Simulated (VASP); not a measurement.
# MoSeS in VASP: notebook, part 2 of 2

VASP 6.6.1. Earlier steps stand in the parts before.

## Step 4: Phonons, PBE, collinear spin, ferromagnetic start

This run uses another cell than the first one, of 64.79 Å³/atom, 1.021 times its volume.

File POSCAR:

```
MoSeS
1.0
    3.2513872484     -0.0000000000      0.0000000000
   -1.6256936242      2.8157839546      0.0000000000
    0.0000000000      0.0000000000     21.2290008000
  Mo              S               Se
     1     1     1
Direct
     0.0000000000000000    0.0000000000000000    0.5028155250572820
     0.3333333300000021    0.6666666699999979    0.5747414466364884
     0.3333333300000021    0.6666666699999979    0.4224430283062297
```

File INCAR.step1:

```
  ALGO = Normal
  AMIX = 0.2
  AMIX_MAG = 0.8
  BMIX = 1E-4
  BMIX_MAG = 1E-4
  EDIFF = 1E-8
  EDIFFG = -0.002
  ENCUT = 600
  GGA = PE
  IBRION = 2
  ISIF = 2
  ISMEAR = 0
  ISPIN = 2
  KPAR = 4
  LASPH = T
  LATTICE_CONSTRAINTS = .TRUE. .TRUE. .FALSE.
  LCHARG = F
  LMAXMIX = 4
  LORBIT = 11
  LREAL = F
  LWAVE = F
  MAGMOM = 1 0 0
  NELM = 150
  NSW = 40
  PREC = Accurate
  SIGMA = 0.03
```

File INCAR.step2:

```
  ALGO = Normal
  AMIX = 0.2
  AMIX_MAG = 0.8
  BMIX = 1E-4
  BMIX_MAG = 1E-4
  EDIFF = 1E-8
  ENCUT = 600
  GGA = PE
  IBRION = 6
  ISIF = 2
  ISMEAR = 0
  ISPIN = 2
  KPAR = 4
  LASPH = T
  LATTICE_CONSTRAINTS = .TRUE. .TRUE. .FALSE.
  LCHARG = F
  LMAXMIX = 4
  LORBIT = 11
  LREAL = F
  LWAVE = F
  MAGMOM = 1 0 0
  NELM = 150
  NFREE = 2
  NSW = 1
  POTIM = 0.015
  PREC = Accurate
  SIGMA = 0.03
```

File KPOINTS:

```
k-points
0
Gamma
  12 12 1
```

Potentials or basis: VASP PAW PBE potentials, release 64 (Mo_sv, S, Se).

The run is started by

```console
cat potpaw_PBE.64/Mo_sv/POTCAR potpaw_PBE.64/S/POTCAR potpaw_PBE.64/Se/POTCAR > POTCAR
cp INCAR.step1 INCAR
mpirun -np 4 vasp_std > vasp.out
cp CONTCAR POSCAR
cp INCAR.step2 INCAR
mpirun -np 4 vasp_std > vasp.out
```

OUTCAR:

```text
AMIX = 0.2
   AMIX_MAG = 0.8
   EDIFF = 1E-8
   ENCUT = 600
   GGA = PE
   IBRION = 6
   ISIF = 2
   ISMEAR = 0
   ISPIN = 2
   LASPH = T
   LORBIT = 11
   LREAL = F
   NELM = 150
   NFREE = 2
   NSW = 1
   POTIM = 0.015
   PREC = Accurate

 ion  position               nearest neighbor table
   1  0.000  0.000  0.503-   2 2.42   2 2.42   2 2.42   3 2.54   3 2.54   3 2.54
   2  0.333  0.667  0.575-   1 2.42   1 2.42   1 2.42
   3  0.333  0.667  0.422-   1 2.54   1 2.54   1 2.54

  LATTYP: Found a hexagonal cell.
 ALAT       =     3.2513872484
 C/A-ratio  =     6.5292132798

  Lattice vectors:

 A1 = (   3.2513872484,   0.0000000000,   0.0000000000)
 A2 = (  -1.6256936242,   2.8157839546,   0.0000000000)
 A3 = (   0.0000000000,   0.0000000000,  21.2290008000)

Analysis of symmetry for initial positions (statically):
=====================================================================
 Subroutine PRICEL returns:
 Original cell was already a primitive cell.

 Routine SETGRP: Setting up the symmetry group for a
 hexagonal supercell.

 Subroutine GETGRP returns: Found  6 space group operations
 (whereof  6 operations were pure point group operations)
 out of a pool of 24 trial point group operations.

The static configuration has the point symmetry C_3v.

Analysis of symmetry for dynamics (positions and initial velocities):
=====================================================================
 Subroutine PRICEL returns:
 Original cell was already a primitive cell.

 Routine SETGRP: Setting up the symmetry group for a
 hexagonal supercell.

 Subroutine GETGRP returns: Found  6 space group operations
 (whereof  6 operations were pure point group operations)
 out of a pool of 24 trial point group operations.

The dynamic configuration has the point symmetry C_3v.

Analysis of structural, dynamic, and magnetic symmetry:
=====================================================================
 Subroutine PRICEL returns:
 Original cell was already a primitive cell.

 Routine SETGRP: Setting up the symmetry group for a
 hexagonal supercell.

 Subroutine GETGRP returns: Found  6 space group operations
 (whereof  6 operations were pure point group operations)
 out of a pool of 24 trial point group operations.

The overall configuration has the point symmetry C_3v.

 Subroutine INISYM returns: Found  6 space group operations
 (whereof  6 operations are pure point group operations),
 and found     1 'primitive' translations

----------------------------------------------------------------------------------------

                                     Primitive cell

  volume of cell :     194.3558

  direct lattice vectors                    reciprocal lattice vectors
     3.251387248  0.000000000  0.000000000     0.307561027  0.177570442  0.000000000
    -1.625693624  2.815783955  0.000000000     0.000000000  0.355140883  0.000000000
[... 135 lines left out ...]

------------------------ aborting loop because EDIFF is reached ----------------------------------------

  FORCE on cell =-STRESS in cart. coord.  units (eV):
  Direction    XX          YY          ZZ          XY          YZ          ZX
  --------------------------------------------------------------------------------------
  -------------------------------------------------------------------------------------
  Total       -0.0011989     -0.0011989     -0.0183843      0.0000000      0.0000000      0.0000000
  in kB       -0.0098833     -0.0098833     -0.1515513      0.0000000      0.0000000      0.0000000
  external PRESSURE =      -0.0571060 kB  Pullay stress =       0.0000000 kB
[... 96 lines left out ...]
  FREE ENERGIE OF THE ION-ELECTRON SYSTEM (eV)
  ---------------------------------------------------
  free  energy   TOTEN  =       -20.8925650142 eV

  energy  without entropy=      -20.8925650142  energy(sigma->0) =      -20.89256501

[... ionic steps 4 to 10 ...]

--------------------------------------- Ionic step       11  -------------------------------------------

 number of electron      26.0000001 magnetization       0.0000000

 number of electron      26.0000001 magnetization      -0.0000000
[... 75 lines left out ...]
 number of electron      26.0000001 magnetization      -0.0000000

 number of electron      26.0000001 magnetization       0.0000000

 Free energy of the ion-electron system (eV)
  ---------------------------------------------------
  ext. energy  EPLUGINS =         0.00000000
  ---------------------------------------------------
  free energy    TOTEN  =       -20.89295035 eV

  energy without entropy =      -20.89295035  energy(sigma->0) =      -20.89295035

 E-fermi :  -1.7674     XC(G=0):  -3.6692

 val. band max:       -2.0999081313   @ k =   0.3333   0.3333   0.0000
 cond. band min:      -0.5208667867   @ k =   0.3333   0.3333   0.0000
 fundamental gap:      1.5790413446
 Fermi energy:        -1.7673970616

 spin component 1

 k-point     1 :       0.0000    0.0000    0.0000
  band No.  band energies     occupation
      1     -62.9291      1.00000
      2     -37.0705      1.00000
      3     -36.8861      1.00000
      4     -36.8861      1.00000
      5     -16.2446      1.00000
      6     -14.9871      1.00000
[... 375 lines left out ...]
      4     -37.0029      1.00000
      5     -14.1717      1.00000
      6     -13.9714      1.00000
[... 10 lines left out ...]
     17       2.4811      0.00000
     18       4.8164      0.00000
 Fermi energy:        -1.7673970616

 spin component 2

 k-point     1 :       0.0000    0.0000    0.0000
  band No.  band energies     occupation
      1     -62.9291      1.00000
      2     -37.0705      1.00000
      3     -36.8861      1.00000
      4     -36.8861      1.00000
      5     -16.2446      1.00000
      6     -14.9871      1.00000
[... 418 lines left out ...]
  FREE ENERGIE OF THE ION-ELECTRON SYSTEM (eV)
  ---------------------------------------------------
  free  energy   TOTEN  =       -20.8929503527 eV

  energy  without entropy=      -20.8929503527  energy(sigma->0) =      -20.89295035

 INTERNAL STRAIN TENSORS FROM DISPLACED ATOMS
 ============================================

 INTERNAL STRAIN TENSOR FOR ION    1 for displacements in x,y,z  (eV/Angst):
          X           Y           Z          XY          YZ          ZX
  --------------------------------------------------------------------------------
  x     0.00000     0.00000     0.00000    -6.13486     0.00000     0.02067
  y    -6.13486     6.13486     0.00000     0.00000     0.02066     0.00000
  z    -0.03226    -0.03226    -0.76013    -0.00000     0.00000     0.00000

 INTERNAL STRAIN TENSOR FOR ION    3 for displacements in x,y,z  (eV/Angst):
          X           Y           Z          XY          YZ          ZX
  --------------------------------------------------------------------------------
  x     0.00000     0.00000     0.00000     2.79017     0.00000    13.24521
  y     2.79017    -2.79017     0.00000     0.00000    13.24522     0.00000
  z     9.53780     9.53780    27.98857     0.00000     0.00000     0.00000

 Eigenvectors and eigenvalues of the dynamical matrix
 ----------------------------------------------------

   1 f  =   12.835355 THz    80.646915 2PiTHz  428.141364 cm-1    53.082740 meV
             X         Y         Z           dx          dy          dz
      0.000000  0.000000 10.674241    -0.000000   -0.000000   -0.577758
     -0.000000  1.877189 12.201321     0.000000   -0.000000    0.806960
     -0.000000  1.877189  8.967939     0.000000    0.000000    0.122522
[... 43 lines left out ...]
   9 f/i=    0.001516 THz     0.009528 2PiTHz    0.050581 cm-1     0.006271 meV
             X         Y         Z           dx          dy          dz
      0.000000  0.000000 10.674241     0.587647    0.343575   -0.000000
     -0.000000  1.877189 12.201321     0.339774    0.198653   -0.000000
     -0.000000  1.877189  8.967939     0.533363    0.311837   -0.000000

 ELASTIC MODULI CONTR FROM IONIC RELAXATION (kBar)
 Direction    XX          YY          ZZ          XY          YZ          ZX
 --------------------------------------------------------------------------------
 XX        -104.6665    -70.3391   -253.8208     -0.0000      2.6972     -0.0000
 YY         -70.3391   -104.6665   -253.8208      0.0000     -2.6972     -0.0000
 ZZ        -253.8208   -253.8208   -736.3970     -0.0000      0.0000     -0.0000
 XY          -0.0000      0.0000     -0.0000    -17.1637      0.0000      2.6972
 YZ           2.6972     -2.6972      0.0000      0.0000   -353.2239     -0.0000
 ZX          -0.0000     -0.0000     -0.0000      2.6972     -0.0000   -353.2235
 --------------------------------------------------------------------------------

 total charge

# of ion       s       p       d       tot
------------------------------------------
    1        2.277   6.194   3.915  12.386
    2        1.360   2.333   0.000   3.693
    3        1.480   2.321   0.060   3.861
--------------------------------------------------
tot          5.117  10.848   3.975  19.940

 magnetization (x)

# of ion       s       p       d       tot
------------------------------------------
    1        0.000  -0.000  -0.000  -0.000
    2       -0.000  -0.000   0.000  -0.000
    3       -0.000   0.000   0.000  -0.000
--------------------------------------------------
tot         -0.000  -0.000  -0.000  -0.000
```

It took 47 min on 4 MPI ranks of Intel Xeon Platinum 8175M at 2.50GHz (Skylake/Cascade Lake), shared host; peak memory 1 GiB.

Results:

```
Net moment                                              : 0.00 μB per cell
Valence electrons inside the program's atomic spheres   : Mo 12.39; S 3.69; Se 3.86
Highest phonon frequency at Γ, LO-TO splitting left out : 428 cm⁻¹
```

Phonon frequencies in cm⁻¹ (negative: imaginary):
```tsv
q point	frequencies
(0.000, 0.000, 0.000)	0 0 0 200 200 283 342 342 428
```

## Step 5: Phonons, PBE+D3(BJ), collinear spin, ferromagnetic start

File POSCAR:

```
MoSeS
1.0
    3.2173559927      0.0000000000      0.0000000000
   -1.6086779964      2.7863120226      0.0000000000
    0.0000000000      0.0000000000     21.2290008000
  Mo              S               Se
     1     1     1
Direct
     0.0000000000000000    0.0000000000000000    0.5028140052057946
     0.3333333300000021    0.6666666699999979    0.5749984661555742
     0.3333333300000021    0.6666666699999979    0.4221875286386242
```

File INCAR.step1:

```
PREC = Accurate
ENCUT = 600
EDIFF = 1E-8
ISMEAR = 0
SIGMA = 0.03
LREAL = False
LASPH = True
NELM = 150
ALGO = Normal
ISIF = 2
LWAVE = False
LCHARG = False
ISPIN = 2
MAGMOM = 1 0 0
LORBIT = 11
LMAXMIX = 4
GGA = PE
IVDW = 12
AMIX = 0.2
BMIX = 1E-4
AMIX_MAG = 0.8
BMIX_MAG = 1E-4
LATTICE_CONSTRAINTS = .TRUE. .TRUE. .FALSE.
IBRION = 2
NSW = 40
EDIFFG = -0.002
```

File INCAR.step2:

```
PREC = Accurate
ENCUT = 600
EDIFF = 1E-8
ISMEAR = 0
SIGMA = 0.03
LREAL = False
LASPH = True
NELM = 150
ALGO = Normal
ISIF = 2
LWAVE = False
LCHARG = False
ISPIN = 2
MAGMOM = 1 0 0
LORBIT = 11
LMAXMIX = 4
GGA = PE
IVDW = 12
AMIX = 0.2
BMIX = 1E-4
AMIX_MAG = 0.8
BMIX_MAG = 1E-4
LATTICE_CONSTRAINTS = .TRUE. .TRUE. .FALSE.
IBRION = 6
NFREE = 2
POTIM = 0.015
NSW = 1
```

File KPOINTS:

```
Automatic mesh
0
Gamma
  12 12 1
```

Potentials or basis: VASP PAW PBE potentials, release 64 (Mo_sv, S, Se).

The run is started by

```console
cat potpaw_PBE.64/Mo_sv/POTCAR potpaw_PBE.64/S/POTCAR potpaw_PBE.64/Se/POTCAR > POTCAR
cp INCAR.step1 INCAR
mpirun -np 1 vasp_std > vasp.out
cp CONTCAR POSCAR
cp INCAR.step2 INCAR
mpirun -np 1 vasp_std > vasp.out
```

OUTCAR:

```text
PREC = Accurate
   ENCUT = 600
   EDIFF = 1E-8
   ISMEAR = 0
   LREAL = False
   LASPH = True
   NELM = 150
   ISIF = 2
   ISPIN = 2
   LORBIT = 11
   GGA = PE
   IVDW = 12
   AMIX = 0.2
   AMIX_MAG = 0.8
   IBRION = 6
   NFREE = 2
   POTIM = 0.015
   NSW = 1
 IVDW          = 12

 ion  position               nearest neighbor table
   1  0.000  0.000  0.503-   2 2.41   2 2.41   2 2.41   3 2.53   3 2.53   3 2.53
   2  0.333  0.667  0.575-   1 2.41   1 2.41   1 2.41
   3  0.333  0.667  0.422-   1 2.53   1 2.53   1 2.53

  LATTYP: Found a hexagonal cell.
 ALAT       =     3.2173559927
 C/A-ratio  =     6.5982753690

  Lattice vectors:

[... 1270 lines left out ...]

 INTERNAL STRAIN TENSOR FOR ION    1 for displacements in x,y,z  (eV/Angst):
          X           Y           Z          XY          YZ          ZX
  --------------------------------------------------------------------------------
  x     0.00000    -0.00000     0.00000    -6.57759    -0.00000     0.14273
  y    -6.57759     6.57759     0.00000    -0.00000     0.14272    -0.00000
  z    -0.02496    -0.02496    -0.69452     0.00000     0.00000    -0.00000

 INTERNAL STRAIN TENSOR FOR ION    3 for displacements in x,y,z  (eV/Angst):
          X           Y           Z          XY          YZ          ZX
  --------------------------------------------------------------------------------
  x    -0.00000     0.00000     0.00000     2.98112    -0.00000    13.67173
  y     2.98112    -2.98112     0.00000     0.00000    13.67174    -0.00000
  z     9.88345     9.88345    28.71338    -0.00000     0.00000     0.00000

 Eigenvectors and eigenvalues of the dynamical matrix
 ----------------------------------------------------

   1 f  =   13.063015 THz    82.077344 2PiTHz  435.735279 cm-1    54.024265 meV
             X         Y         Z           dx          dy          dz
      0.000000  0.000000 10.674239     0.000000   -0.000000   -0.579816
     -0.000000  1.857541 12.206802     0.000000    0.000000    0.804931
     -0.000000  1.857541  8.962460    -0.000000    0.000000    0.126098
[... 43 lines left out ...]
   9 f/i=    0.000896 THz     0.005627 2PiTHz    0.029875 cm-1     0.003704 meV
             X         Y         Z           dx          dy          dz
      0.000000  0.000000 10.674239     0.214275    0.646280    0.000000
     -0.000000  1.857541 12.206802     0.123845    0.373532    0.000000
     -0.000000  1.857541  8.962460     0.194391    0.586307    0.000000

 ELASTIC MODULI CONTR FROM IONIC RELAXATION (kBar)
 Direction    XX          YY          ZZ          XY          YZ          ZX
 --------------------------------------------------------------------------------
 XX        -113.2288    -74.3418   -269.6252      0.0000      3.3797     -0.0000
 YY         -74.3418   -113.2288   -269.6252      0.0000     -3.3797      0.0000
 ZZ        -269.6252   -269.6252   -775.2662      0.0000     -0.0000      0.0000
 XY           0.0000      0.0000      0.0000    -19.4435      0.0000      3.3797
 YZ           3.3797     -3.3797     -0.0000      0.0000   -375.3369      0.0000
 ZX          -0.0000      0.0000      0.0000      3.3797      0.0000   -375.3366
 --------------------------------------------------------------------------------

 total charge

# of ion       s       p       d       tot
------------------------------------------
    1        2.281   6.202   3.941  12.424
    2        1.361   2.339   0.000   3.700
    3        1.481   2.328   0.063   3.872
--------------------------------------------------
tot          5.122  10.869   4.004  19.995

 magnetization (x)

# of ion       s       p       d       tot
------------------------------------------
    1        0.000  -0.000   0.000   0.000
    2        0.000  -0.000   0.000   0.000
    3        0.000  -0.000   0.000   0.000
--------------------------------------------------
tot          0.000  -0.000   0.000   0.000
```

Wall time 56 min (1 thread of Intel Xeon Platinum 8488C (Sapphire Rapids), shared host); peak memory 0.98 GiB.

Results:

```
Net moment                                              : 0.00 μB per cell
Valence electrons inside the program's atomic spheres   : Mo 12.42; S 3.70; Se 3.87
Highest phonon frequency at Γ, LO-TO splitting left out : 436 cm⁻¹
Dispersion energy per atom                              : -0.333 eV
```

Phonon frequencies in cm⁻¹ (negative: imaginary):
```
              q point                    frequencies
(0.000, 0.000, 0.000)  0 0 0 203 203 287 348 348 436
```

## Step 6: The runs side by side

| task | level | cell | cutoff (eV) | dipole correction | by perturbation theory | gap on the mesh (eV) | moment (μB) | largest force (eV/Å) |
| --- | --- | --- | --- | --- | --- | --- | --- | --- |
| band structure | PBE+D3(BJ) | P3m1, 63.44 Å³/atom | 520 | yes | - | 1.67 | 0.00 | 0.01 |
| band structure | r2SCAN | P3m1, 63.44 Å³/atom | 520 | yes | - | 1.78 | 0.00 | 0.17 |
| phonons | PBE | P3m1, 64.79 Å³/atom | 600 | - | no | - | 0.00 | - |
| phonons | PBE+D3(BJ) | P3m1, 63.44 Å³/atom | 600 | - | no | - | 0.00 | - |

Alike in all rows: potentials or basis VASP PAW PBE potentials, release 64 (Mo_sv, S, Se); spin collinear, ferromagnetic start; k mesh 12 × 12 × 1; smearing gaussian 0.03 eV.

Caveats: the PAW data sets were made with another functional, which shifts forces and pressure a little (some runs).

Total energies depend on the potentials used, so only differences within one code and one set of settings carry meaning.
